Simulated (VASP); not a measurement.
Computed with HSEsol screened hybrid, VASP's PBE PAW potentials (set 64) (plane waves; VASP 6.6.1).

VASP ran on this input.

**INCAR**
```
AEXX  =  0.25
ALGO  =  Normal
EDIFF  =  1E-6
ENCUT  =  520
GGA  =  PS
HFSCREEN  =  0.2
ISIF  =  2
ISMEAR  =  0
ISYM  =  3
LASPH  =  .TRUE.
LCHARG  =  .FALSE.
LHFCALC  =  .TRUE.
LMAXMIX  =  4
LREAL  =  .FALSE.
LWAVE  =  .FALSE.
NELM  =  60
PREC  =  Accurate
PRECFOCK  =  Fast
SIGMA  =  0.05
SYSTEM  =  TlBr
```

File POSCAR:
```
TlBr
3.9650340
  1.0000000421   0.0000000000   0.0000000000
  0.0000000000   1.0000000421   0.0000000000
  0.0000000000   0.0000000000   1.0000000421
Tl Br
1 1
Direct
  0.0000000000   0.0000000000   0.0000000000
  0.5000000000   0.5000000000   0.5000000000
```

### KPOINTS
```
Automatic mesh
0
Gamma
6 6 6
0 0 0
```

POTCAR, in this order: Tl_d Br (PBE.64 set). Program: vasp_std. Read from the step before: WAVECAR.

What VASP printed:

### OSZICAR
```
       N       E                     dE             d eps       ncg     rms          rms(c)
DAV:   1    -0.696066609384E+01   -0.69607E+01   -0.26482E-01   560   0.420E+00    0.598E-01
DAV:   2    -0.696373513924E+01   -0.30690E-02   -0.25565E-02   578   0.863E-01    0.338E-01
DAV:   3    -0.696332281867E+01    0.41232E-03   -0.12423E-03   702   0.286E-01    0.168E-01
DAV:   4    -0.696321208723E+01    0.11073E-03   -0.18818E-04   586   0.114E-01    0.909E-02
DAV:   5    -0.696318497186E+01    0.27115E-04   -0.41966E-05   620   0.513E-02    0.524E-02
DAV:   6    -0.696317503409E+01    0.99378E-05   -0.65661E-06   584   0.223E-02    0.298E-02
DAV:   7    -0.696317162765E+01    0.34064E-05   -0.25032E-06   590   0.131E-02    0.166E-02
DAV:   8    -0.696317056017E+01    0.10675E-05   -0.90297E-07   310   0.791E-03    0.947E-03
DAV:   9    -0.696317028050E+01    0.27966E-06   -0.43144E-07   286   0.583E-03
   1 F= -.69631703E+01 E0= -.69631703E+01  d E =-.883784E-13
```

File OUTCAR:
```
------------------------ aborting loop because EDIFF is reached ----------------------------------------
  FORCE on cell =-STRESS in cart. coord.  units (eV):
  Direction    XX          YY          ZZ          XY          YZ          ZX
  --------------------------------------------------------------------------------------
  Total       -0.2464189     -0.2464189     -0.2464189     -0.0000000     -0.0000000      0.0000000
  in kB       -6.3334995     -6.3334995     -6.3334995     -0.0000000     -0.0000000      0.0000000
  external PRESSURE =      -6.3334995 kB  Pullay stress =       0.0000000 kB
  volume of cell :       62.34
      direct lattice vectors                 reciprocal lattice vectors
     3.965034167  0.000000000  0.000000000     0.252204636  0.000000000  0.000000000
     0.000000000  3.965034167  0.000000000     0.000000000  0.252204636  0.000000000
     0.000000000  0.000000000  3.965034167     0.000000000  0.000000000  0.252204636
  FREE ENERGIE OF THE ION-ELECTRON SYSTEM (eV)
  ---------------------------------------------------
  free  energy   TOTEN  =        -6.9631702805 eV

  energy  without entropy=       -6.9631702805  energy(sigma->0) =       -6.96317028

  exchange ACFDT corr.  =         0.00000000  see jH, gK, PRB 81, 115126
```
(Selected blocks of OUTCAR.)

The compound is TlBr in the CsCl type structure. This cell is one point of a volume scan, at 0.94 of the reference volume. The cell's shape comes from a PBE relaxation.
